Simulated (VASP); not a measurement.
OSZICAR of a VASP run on MgF₂ (rutile):

**OSZICAR**
```
       N       E                     dE             d eps       ncg     rms          rms(c)
DAV:   1     0.237020322091E+03    0.23702E+03   -0.18487E+04  2080   0.156E+03
DAV:   2    -0.295473894961E+02   -0.26657E+03   -0.25714E+03  2796   0.446E+02
DAV:   3    -0.429795383764E+02   -0.13432E+02   -0.13386E+02  2376   0.101E+02
DAV:   4    -0.431127612226E+02   -0.13322E+00   -0.13313E+00  2324   0.118E+01
DAV:   5    -0.431141668388E+02   -0.14056E-02   -0.14055E-02  2308   0.116E+00    0.856E+00
DAV:   6    -0.384560228490E+02    0.46581E+01   -0.11352E+02  2000   0.153E+02    0.597E+00
DAV:   7    -0.408683169509E+02   -0.24123E+01   -0.17301E+00  2224   0.124E+01    0.413E+00
DAV:   8    -0.430904836663E+02   -0.22222E+01   -0.25834E+01  2324   0.377E+01    0.111E+01
DAV:   9    -0.407337212656E+02    0.23568E+01   -0.12977E+01  2336   0.288E+01    0.128E+00
DAV:  10    -0.408805192677E+02   -0.14680E+00   -0.66474E-01  2088   0.737E+00    0.174E+00
DAV:  11    -0.407766118677E+02    0.10391E+00   -0.22484E-01  2008   0.453E+00    0.302E-01
DAV:  12    -0.408813238642E+02   -0.10471E+00   -0.49116E-02  2012   0.243E+00    0.988E-02
DAV:  13    -0.408837451834E+02   -0.24213E-02   -0.39975E-03  2296   0.534E-01    0.243E-01
DAV:  14    -0.408853813443E+02   -0.16362E-02   -0.10899E-02  2172   0.840E-01    0.502E-02
DAV:  15    -0.408856347694E+02   -0.25343E-03   -0.37576E-04  2088   0.184E-01    0.783E-03
DAV:  16    -0.408856396056E+02   -0.48362E-05   -0.22960E-05  2196   0.562E-02    0.202E-03
DAV:  17    -0.408856587794E+02   -0.19174E-04   -0.95660E-06  2104   0.352E-02    0.261E-03
DAV:  18    -0.408856600097E+02   -0.12302E-05   -0.40122E-07  2164   0.738E-03    0.134E-03
DAV:  19    -0.408856595831E+02    0.42656E-06   -0.42145E-07  2148   0.564E-03    0.861E-04
DAV:  20    -0.408856598076E+02   -0.22452E-06   -0.76130E-08  1244   0.314E-03    0.363E-04
DAV:  21    -0.408856598522E+02   -0.44609E-07   -0.22461E-08  1060   0.125E-03
   1 F= -.40885660E+02 E0= -.40885660E+02  d E =0.000000E+00
       N       E                     dE             ncg
       N       E                     dE             ncg
```

Task: Which electronic solver shows in the log?

Result: It is blocked Davidson (ALGO = Normal, or the opening steps of other solvers). The INCAR had ALGO = Normal.

Task: Can the final energy be trusted as converged?

Result: The calculation finished and met its thresholds. It stopped with EDIFF = 1E-7, NELM = 100 (revTPSS meta-GGA, plane waves, VASP's PBE PAW potentials (set 64)).

The compound is MgF2 in the rutile structure. It was relaxed first.
